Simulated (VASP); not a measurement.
OSZICAR of a VASP run on ReS (a trial cell in the rocksalt structure, space group Fm-3m):

### OSZICAR
```
       N       E                     dE             d eps       ncg     rms          rms(c)
DAV:   1     0.289558392755E+02    0.28956E+02   -0.51264E+03   928   0.117E+03
DAV:   2    -0.137175869403E+02   -0.42673E+02   -0.40348E+02   938   0.245E+02
DAV:   3    -0.159360888153E+02   -0.22185E+01   -0.20320E+01  1068   0.574E+01
DAV:   4    -0.160263149276E+02   -0.90226E-01   -0.64392E-01  1024   0.650E+00
DAV:   5    -0.160282609030E+02   -0.19460E-02   -0.19237E-02   938   0.668E-01    0.255E+01
DAV:   6    -0.153899667266E+02    0.63829E+00   -0.36874E+00   992   0.458E+01    0.973E+00
DAV:   7    -0.153524514482E+02    0.37515E-01   -0.22079E-01   962   0.873E+00    0.571E+00
DAV:   8    -0.153431091861E+02    0.93423E-02   -0.39548E-02   994   0.453E+00    0.418E-01
DAV:   9    -0.153429397483E+02    0.16944E-03   -0.90049E-04   936   0.530E-01    0.243E-01
DAV:  10    -0.153429548327E+02   -0.15084E-04   -0.12958E-04   938   0.263E-01    0.344E-02
DAV:  11    -0.153429485178E+02    0.63149E-05   -0.13237E-05   942   0.121E-01    0.128E-02
DAV:  12    -0.153429482630E+02    0.25478E-06   -0.76085E-07   410   0.190E-02
   1 F= -.15342948E+02 E0= -.15339628E+02  d E =-.664149E-02
```

Q: Which electronic solver shows in the log?

A: It is blocked Davidson (ALGO = Normal, or the opening steps of other solvers). The INCAR had ALGO = Normal.

Q: Can the final energy be trusted as converged?

A: The calculation finished and met its thresholds. It stopped with EDIFF = 1E-6, NELM = 100 (PBE GGA, plane waves, VASP's PBE PAW potentials (set 64)). The cell is charged, with a uniform compensating background.

The structure was generated: ReS was put into the rocksalt type (Fm-3m), which need not be its known phase. The cell was not relaxed at this level. The run is one of a series of settings (NELECT = 12.9 against the base run), some of them coarse on purpose. The electron count (12.9) is fractional and the run is not spin-polarised, so some band must be partly filled, which forces a metal.
